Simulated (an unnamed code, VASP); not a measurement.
## CuCl in two plane-wave programs

Wanted: the spread between two codes on one cell, functional and k mesh. The cell is generated by rule, not measured, and may not be a known phase. The two relaxations start from unlike cells of this crystal (the structure described is the unnamed code's start), so only their ends are compared.

Method: plane waves, with VASP 6.6.1 beside it; PBEsol, in the unnamed code.

The structure was built from a prototype and need not be the compound's stable phase.

## 1. Starting point

The structure is tetragonal, space group P4/nmm (No. 129). The conventional cell has a = 4.405 Å, b = 4.405 Å, c = 3.115 Å, α = 90.00°, β = 90.00°, γ = 90.00°. Nearest to Cu lie 8 Cl at 2.40 to 3.08 Å and 6 Cu at 3.11 Å. Nearest to Cl lie 8 Cu at 2.40 to 3.08 Å. Farther neighbours and most contacts between anions are not listed.

## 2. The unnamed code: relaxation of cell and atoms, PBEsol

The unnamed code runs on its PAW soft_1 files.

The relaxed volume is the usual yardstick between codes: in a stiff, nearly cubic crystal its relative difference is about their pressure difference at one cell divided by the bulk modulus.

Contents of input.yaml:

```yaml
crystal:
  lattice:
    - [-3.1145249503, 0.0, 0.0]
    - [0.0, -3.1145249503, -3.1145249503]
    - [0.0, -3.1145249503, 3.1145249503]
  atoms:
    - { symbol: Cu, position: [1.0, 0.0, 0.0] }
    - { symbol: Cu, position: [1.0, 0.5, 0.5] }
    - { symbol: Cl, position: [0.3073542484, 0.0, 0.5] }
    - { symbol: Cl, position: [0.6926457516, 0.5, 0.0] }
kpoints:
  mp_grid: { grid: [14, 10, 10] }
hamiltonian:
  xc: pbesol
  pseudopotentials: { kind: paw, paw: { folder: soft_1 }, xc_functional: pbe }
scf:
  occupations: { method: methfessel_paxton, width: 0.2 }
output:
  forces: true
  stress: true
  eigenvalues: true
relax:
  adjacent_minimum: "off"
  f_tol: 0.002
  max_steps: 120
  cell: { stress_tol: 0.03 }
```

Run with:

```sh
> dft run input.yaml --threads 4 --pin off --max-ram 10240MiB --backend cpu --events-out ev --progress --plain --runs-dir out
```

Numbers of over 12 decimals in the logs are rounded to 6 here.

Output:

```text
Engine: dft, aarch64-unknown-linux-gnu
Pseudopotentials: kind: paw
Pseudopotential: Cu, paw, valence charge 19, recommended cutoff 420 eV (normal), soft_1/Cu.paw
Pseudopotential: Cl, paw, valence charge 7, recommended cutoff 420 eV (normal), soft_1/Cl.paw
Functional definition: PBEsol
  exchange = pbesol_x
  correlation = pbesol_c
Crystal: 4 atoms, lattice volume = 60.423 Å³
Basis set: ecut = 420 eV, 1195 PW (Γ), exchange–correlation on 48×60×60 points (8 copies of the dense FFT grid, shifted against one another)
Bands: 32, of which v1, the nominal top of the filled ones, is band 26 counted from 1 (25 counted from 0)
Symmetry: 16 space group operations
Space group: P4/nmm (ITA 129), of the structure as read, at distance tolerance 3.9e-5 Å
k-points: 168 of 1400
Non-local potential: Cu, projectors of the file, l = 0: 3, l = 1: 2, l = 2: 3, l = 3: 1
Non-local potential: Cl, projectors of the file, l = 0: 2, l = 1: 2, l = 2: 1
PAW form: soft (Blöchl's): semilocal exchange-correlation on the pseudo side does not see the compensation charge
PAW frozen core: Cu, regenerated for the run's functional, and the local potential with it (the file was generated under x = pbe(κ = 0.804, μ = 0.219515), c = pbe(β = 0.066725))
PAW frozen core: Cl, regenerated for the run's functional, and the local potential with it (the file was generated under x = pbe(κ = 0.804, μ = 0.219515), c = pbe(β = 0.066725))
PAW one-centre angular grid: Cu, 590 points (default); XC on 64 Gauss nodes
PAW one-centre angular grid: Cl, 110 points (default); XC on 64 Gauss nodes
Initial density: superposition of atomic densities (chi_scale 0.1, normalization cell, long waves kept (reshape's long-wave potential 0.00 eV rms))
Initial wavefunctions: pseudopotential atomic-orbital guess
Functional: x = pbesol(κ = 0.804, μ = 0.123457), c = pbesol(β = 0.046)
SCF iter   1: F=—  HF=-15301.281331 eV  |F-HF|=—  |Δ(HF+E_count)|=         —  Δρ=1.07e-1  dr2=5.95e0  ethr=3.10e-3  ⟨swp⟩=6.3  Hψ=21431  notcnv=0
preconditioner: auto → Resta (q_TF=auto, 2.661 Å⁻¹)  ε∞=8.0  [insulator: Δε(μ)=0.727 eV  Ē_g=10.823 eV  σ=0.200 eV  W_gap=1.03  n_scr=18 (ndim 8)  ℏωp=28.7 eV  f_vac=0.000  D(μ)=-0.00/eV (n_scr^D=0)  ε∞_Penn≈8.0]
SCF iter   2: F=—  HF=-15300.131775 eV  |F-HF|=—  |Δ(HF+E_count)|=    1.15e0  S|Δr|=    0.00e0  Δρ=6.13e-2  dr2=8.60e-1  ethr=3.10e-3  ⟨swp⟩=3.0  Hψ=12529  notcnv=0  defer=275
preconditioner: auto → Kerker (q_TF=auto, 2.661 Å⁻¹)  [metal: Δε(μ)=0.039 eV  Ē_g=9.772 eV  σ=0.200 eV  W_gap=0.16  n_scr=18 (ndim 8)  ℏωp=28.7 eV  f_vac=0.000  D(μ)=0.85/eV (n_scr^D=4)]
SCF iter   3: F=—  HF=-15299.799675 eV  |F-HF|=—  |Δ(HF+E_count)|=   3.32e-1  S|Δr|=    0.00e0  Δρ=1.94e-2  dr2=3.51e-1  ethr=1.65e-3  ⟨swp⟩=2.0  Hψ=11512  notcnv=0  defer=274
SCF iter   4: F=—  HF=-15299.767092 eV  |F-HF|=—  |Δ(HF+E_count)|=   3.26e-2  S|Δr|=    0.00e0  Δρ=1.10e-2  dr2=4.31e-2  ethr=6.75e-4  ⟨swp⟩=2.0  Hψ=8007  notcnv=0  defer=274
SCF iter   5: F=—  HF=-15299.809558 eV  |F-HF|=—  |Δ(HF+E_count)|=   4.25e-2  S|Δr|=    0.00e0  Δρ=8.20e-3  dr2=5.32e-2  ethr=8.28e-5  ⟨swp⟩=2.0  Hψ=8325  notcnv=0  defer=271
SCF iter   6: F=—  HF=-15299.798366 eV  |F-HF|=—  |Δ(HF+E_count)|=   1.12e-2  S|Δr|=    0.00e0  Δρ=2.42e-3  dr2=3.41e-3  ethr=8.28e-5  ⟨swp⟩=2.0  Hψ=7521  notcnv=0  defer=271
SCF iter   7: F=—  HF=-15299.797898 eV  |F-HF|=—  |Δ(HF+E_count)|=   4.68e-4  S|Δr|=    0.00e0  Δρ=3.10e-4  dr2=4.67e-5  ethr=6.57e-6  ⟨swp⟩=2.0  Hψ=7412  notcnv=0  defer=271
SCF iter   8: F=—  HF=-15299.797916 eV  |F-HF|=—  |Δ(HF+E_count)|=   1.86e-5  S|Δr|=    0.00e0  Δρ=1.62e-4  dr2=1.04e-5  ethr=8.99e-8  ⟨swp⟩=2.1  Hψ=8525  notcnv=0  defer=271
SCF iter   9: F=—  HF=-15299.797916 eV  |F-HF|=—  |Δ(HF+E_count)|=   3.91e-7  S|Δr|=    0.00e0  Δρ=1.79e-5  dr2=2.19e-7  ethr=2.01e-8  ⟨swp⟩=1.0  Hψ=5142  notcnv=0  defer=271
SCF iter  10: F=-15299.797916 eV  HF=-15299.797916 eV  |F-HF|=2.73e-9  |Δ(HF+E_count)|=   2.12e-8  S|Δr|=    0.00e0  Δρ=3.67e-6  dr2=1.00e-8  ethr=1.92e-10  ⟨swp⟩=10.4  Hψ=24574  notcnv=0
SCF 1 converged in 10 iterations: F = -15299.797916 eV  dr2 = 1.00e-8
  greatest PAW one-centre occupation: 1.000 electrons in one spin orbital (limit 2), on the Cu atom at site 1 (counted from 0), in its partial waves of l = 0
relax step   1: F+E_penalty+E_count = -15299.79791576 eV  Δ(F+E_penalty+E_count) = +0.000e0 eV  max|allowed force component| = 3.347e-1 eV/Å  Δτ_max = 0.0000 Å  P = +2.667 GPa  Ω = 60.423 Å³  (10 SCF iters, dr2 threshold 1.00e-7 eV, accepted)
[...]
relax step  32: F+E_penalty+E_count = -15300.51311977 eV  Δ(F+E_penalty+E_count) = +7.485e-5 eV  max|allowed force component| = 1.050e-4 eV/Å  Δτ_max = 0.0014 Å  P = +0.001 GPa  Ω = 77.861 Å³  energy of the carried Pulay correction = -2.273e-3 eV  (8 SCF iters, dr2 threshold 3.22e-10 eV, accepted)
[...]
relax step  33: F+E_penalty+E_count = -15300.51492674 eV  Δ(F+E_penalty+E_count) = -1.807e-3 eV  max|allowed force component| = 8.045e-4 eV/Å  Δτ_max = 0.0000 Å  P = -0.011 GPa  Ω = 77.861 Å³  stress off target by 1.69e-2 GPa  SCF on the basis re-selected at this cell (its energy is not comparable with the rows above)  (10 SCF iters)
basis re-selected at this cell: Δ(F+E_penalty+E_count) = -1.807e-3 eV, ΔP = -0.012 GPa vs the last step (what re-selecting the basis moved, of the pressure what is left beyond the Pulay correction that the steps carried, after the strain that the cell walked since its last selection, with what the two solves' SCF thresholds leave and, on support functions, any second-order correction that the steps lacked; it is no measure of the basis error at this ecutwfc). The dense FFT grid was sized anew with the basis: this SCF ran on 40×25×25 points, the steps before it on 36×25×25, so part of this shift can come from that change (see relax.cell in the input reference). [rest of the remark cut]
SCF converged after 10 iterations
Stability not checked: this state was not tested for a lower state beside it, because cold or Methfessel-Paxton smearing, or corrected tetrahedra, fill the levels in a way that the test cannot read (fill_not_monotonic; see scf.lower_state_search)
Free energy (F): -15300.514927 eV
Harris-Foulkes:  -15300.514927 eV  (|F-HF|=3.64e-12)
Internal energy: -15300.514934 eV  (E = F + TS)
E sigma→0 (E₀):  -15300.514928 eV
Entropy (-TS):   0.000007 eV (0.002 meV/atom)
Fermi energy:    7.231450 eV
Step filling:    the computed levels leave a gap of 1.0578 eV = 5.3 smearing widths at the electron count; against every level under it full and every level over it empty, smearing changes F+E_penalty+E_count by +4.14e-4 meV and its σ→0 estimate by -1.30e-3 meV
--- Per-component energies (eV) ---
  E_band       = -1064.063891
  E_kinetic    = 826.289409
  E_local      = -14913.669322  (includes V_loc(G=0)·N_el)
  E_nonlocal   = 1873.265951
  E_hartree    = 6534.883173
  E_xc         = -346.240945
  E_vxc        = -405.066662  (∫ρ·V_xc dr)
  E_paw        = -4856.947415  (= ΣΔE_a)
  E_vpaw       = -1514.651716  (= ΣTr[D̂ρ^β])
  E_aug_tail   = 0.002098  (compensation charges beyond the density's cutoff)
  E_ewald      = -4418.667151
  E_core_change = 0.569270  (= ΣΔE_core)
  E_smearing   = 0.000007  (= −TS)
  E_closure    = 0.000000  (closes the sum)
  Σ components = -15300.514927   (vs F -15300.514927, Δ=0.00e0)
--- Forces (eV/Å), atoms counted from 1 ---
  atom   1  Cu     0.00000000     0.00000000    -0.00000000
  atom   2  Cu    -0.00000000    -0.00000000     0.00000000
  atom   3  Cl     0.00080454    -0.00000000     0.00000000
  atom   4  Cl    -0.00080454     0.00000000    -0.00000000
  max |Σ_I F_I| component: 2.17e-18 eV/Å
--- Stress (GPa, compression-positive) ---
       -0.016893       0.000000       0.000000
        0.000000      -0.008216      -0.000000
        0.000000      -0.000000      -0.008216
  P = ⅓ Tr σ = -0.0111 GPa (-0.111 kbar)
--- Band table (eV; the first three rows and the last of 168) ---
  k-point 0: bands = [... 22 lower, 5.8674, 6.3235, 6.6374, 6.6374, 7.6952, 10.8832, 12.1858, 13.1955, ... 2 higher]
  k-point 1: bands = [... 22 lower, 6.0690, 6.2963, 6.5200, 6.6236, 7.9824, 11.0591, 12.0698, 13.3145, ... 2 higher]
  k-point 2: bands = [... 22 lower, 6.1774, 6.2484, 6.3611, 6.5825, 8.5974, 11.4482, 11.7193, 13.6484, ... 2 higher]
  k-point 167: bands = [... 22 lower, 5.6174, 5.6174, 6.3519, 6.3519, 11.3612, 11.3612, 12.2124, 12.2124, ... 2 higher]
--- Relaxed structure (29 steps of the walk, 27 accepted, 4 SCFs on fresh bases) ---
  F+E_penalty+E_count = -15300.51492674 eV   max|allowed force component| = 8.045e-4 eV/Å   (the final SCF, on the basis selected at the relaxed cell)
  cell:  # Å, volume = 77.8608 Å³
    - [-5.733305, 0, 0]
    - [0, -2.605806, -2.605806]
    - [0, -2.605806, 2.605806]
  atoms:
    - { symbol: Cu, position: [1.0, 0, 0] }
    - { symbol: Cu, position: [1.0, 0.5, 0.5] }
    - { symbol: Cl, position: [0.256928, 0.0, 0.5] }
    - { symbol: Cl, position: [0.743072, 0.5, 0.0] }
```

Run time: 3 min. Hardware: 4 threads of Arm Neoverse V1, shared host; peak memory 0.6 GiB.

## 3. VASP: relaxation of cell and atoms, PBEsol

Its own start cell and the same functional, mesh and smearing now go to VASP, with its own data sets.

Lines of VASP's logs that name or quote its potential files are left out.

Contents of INCAR:

```
SYSTEM = CuCl
PREC = Accurate
ENCUT = 700
EDIFF = 1E-07
NELM = 120
ISMEAR = 1
SIGMA = 0.2
LREAL = .FALSE.
ALGO = Normal
GGA = PS
NBANDS = 32
LASPH = .TRUE.
LORBIT = 11
LWAVE = .FALSE.
LCHARG = .FALSE.
ISIF = 3
IBRION = 2
NSW = 80
EDIFFG = -0.005
GGA_COMPAT = .FALSE.
NELMIN = 4
EFERMI = MIDGAP
KPAR = 2
```

Contents of POSCAR:

```
CuCl
1.0
   -3.9062250963      0.0000000000      0.0000000000
    0.0000000000     -2.8838169076     -2.8838169076
    0.0000000000     -2.8838169076      2.8838169076
Cu Cl
2 2
Direct
    0.0000000000      0.0000000000      0.0000000000
    0.0000000000      0.5000000000      0.5000000000
    0.2942782466      0.0000000000      0.5000000000
    0.7057217533      0.5000000000      0.0000000000
```

Contents of KPOINTS:

```
Automatic mesh
0
Gamma
14 10 10
0 0 0
```

The projector-augmented-wave data sets are Cu_sv_GW and Cl (PBE family, release 64).

Run with:

```sh
> mpirun -np 2 vasp_std
```

Output:

```text
[banner, memory and clock lines left out]
running    2 mpi-ranks, on    1 nodes
 distrk:  each k-point on    1 cores,    2 groups
 distr:  one band on    1 cores,    1 groups

 POSCAR found type information on POSCAR CuCl
 POSCAR found :  2 types and       4 ions
|                                                                             |
|               ----> ADVICE to this user running VASP <----                  |
|                                                                             |
|     You enforced a specific xc type in the INCAR file but a different       |
|     [... a line on the potential file left out ...]
|     I HOPE YOU KNOW WHAT YOU ARE DOING!                                     |
|                                                                             |

 LDA part: xc-table for (Slater+PW92), standard interpolation
 POSCAR, INCAR and KPOINTS ok, starting setup
 FFT: planning ... GRIDC
 FFT: planning ... GRID_SOFT
 FFT: planning ... GRID
 WAVECAR not read
 entering main loop
       N       E                     dE             d eps       ncg     rms          rms(c)
DAV:   1     0.109255804510E+04    0.10926E+04   -0.34811E+04 15400   0.454E+03
DAV:   2     0.106835294517E+03   -0.98572E+03   -0.94069E+03 17872   0.128E+03
DAV:   3    -0.637526412090E+01   -0.11321E+03   -0.11196E+03 20144   0.496E+02
DAV:   4    -0.141112633127E+02   -0.77360E+01   -0.77256E+01 16680   0.122E+02
DAV:   5    -0.143766390689E+02   -0.26538E+00   -0.26489E+00 18296   0.247E+01    0.111E+01
DAV:   6    -0.142164290195E+02    0.16021E+00   -0.91534E+00 19000   0.140E+02    0.754E+00
DAV:   7    -0.137910955175E+02    0.42533E+00   -0.32075E+00 16032   0.986E+01    0.388E+00
DAV:   8    -0.137939244041E+02   -0.28289E-02   -0.12558E-01 20216   0.463E+00    0.135E+00
DAV:   9    -0.137897467790E+02    0.41776E-02   -0.26045E-02 18520   0.754E+00    0.188E-01
DAV:  10    -0.137896799529E+02    0.66826E-04   -0.17470E-03 20832   0.103E+00    0.625E-02
DAV:  11    -0.137896841345E+02   -0.41816E-05   -0.11249E-04 16392   0.326E-01    0.223E-02
DAV:  12    -0.137896837479E+02    0.38653E-06   -0.71027E-06 20376   0.632E-02    0.798E-03
DAV:  13    -0.137896839186E+02   -0.17067E-06   -0.19906E-06 15744   0.337E-02    0.175E-03
DAV:  14    -0.137896838535E+02    0.65082E-07   -0.23707E-07 10664   0.168E-02
   1 F= -.13789684E+02 E0= -.13795947E+02  d E =-.137897E+02
[... from here on, the cycles between the ionic steps are left out ...]
   2 F= -.13800533E+02 E0= -.13807210E+02  d E =-.108495E-01
   5 F= -.13970515E+02 E0= -.13979428E+02  d E =-.180831E+00
   6 F= -.13904477E+02 E0= -.13910448E+02  d E =0.660376E-01
   7 F= -.13973205E+02 E0= -.13981565E+02  d E =-.268995E-02
   8 F= -.13973203E+02 E0= -.13981550E+02  d E =-.268831E-02
   9 F= -.13975135E+02 E0= -.13983240E+02  d E =-.193149E-02
  10 F= -.13975132E+02 E0= -.13983242E+02  d E =-.192852E-02
  11 F= -.13974913E+02 E0= -.13982805E+02  d E =0.218879E-03
 trial-energy change:    0.000219  1 .order    0.000221   -0.000108    0.000549
 step:   0.7186(harm=  0.7094)  dis= 0.00040  next Energy=   -13.975141 (dE=-0.901E-05)
 bond charge predicted
       N       E                     dE             d eps       ncg     rms          rms(c)
DAV:   1    -0.139847850761E+02   -0.98723E-02   -0.32728E-01 14448   0.279E+01    0.834E-01
DAV:   2    -0.139787421315E+02    0.60429E-02   -0.10255E-01 15536   0.176E+01    0.296E-01
DAV:   3    -0.139755482204E+02    0.31939E-02   -0.23259E-02 16200   0.833E+00    0.174E-01
DAV:   4    -0.139752019524E+02    0.34627E-03   -0.13516E-03 20728   0.793E-01    0.751E-02
DAV:   5    -0.139751652258E+02    0.36727E-04   -0.56943E-05 21400   0.241E-01    0.492E-02
DAV:   6    -0.139751428794E+02    0.22346E-04   -0.78683E-05 20160   0.235E-01    0.146E-02
DAV:   7    -0.139751407377E+02    0.21417E-05   -0.45634E-06 18872   0.394E-02    0.708E-03
DAV:   8    -0.139751404377E+02    0.30007E-06   -0.31463E-07 10432   0.144E-02    0.442E-03
DAV:   9    -0.139751403482E+02    0.89425E-07   -0.20841E-06 13216   0.293E-02    0.166E-03
DAV:  10    -0.139751401965E+02    0.15176E-06   -0.13428E-07  7496   0.200E-02    0.898E-04
DAV:  11    -0.139751401594E+02    0.37047E-07   -0.16342E-07  8352   0.604E-03
  12 F= -.13975140E+02 E0= -.13983215E+02  d E =-.845510E-05
 curvature:  -0.36 expect dE=-0.886E-06 dE for cont linesearch -0.849E-06
 trial: gam=-0.21161 g(F)=  0.730E-06 g(S)=  0.174E-05 ort = 0.775E-05 (trialstep = 0.359E+01)
 search vector abs. value=  0.325E-06
 reached required accuracy - stopping structural energy minimisation
```

(Part 1 of 2 ends here.)

[Lines on the potential files, build, host, timing and source positions are cut from VASP's logs without a mark.]

[Logs are printed without paths, hosts, clocks, repeated set-up lines and the standing remarks that a program may print on its own settings, such as how far it seeks lower states.]

[Hosts, paths, dates, database ids (printed as entryN), source tags and the programs' standing remarks are cut or masked in the printed files.]

[VASP runs that did not converge can be left out without a line of their own.]
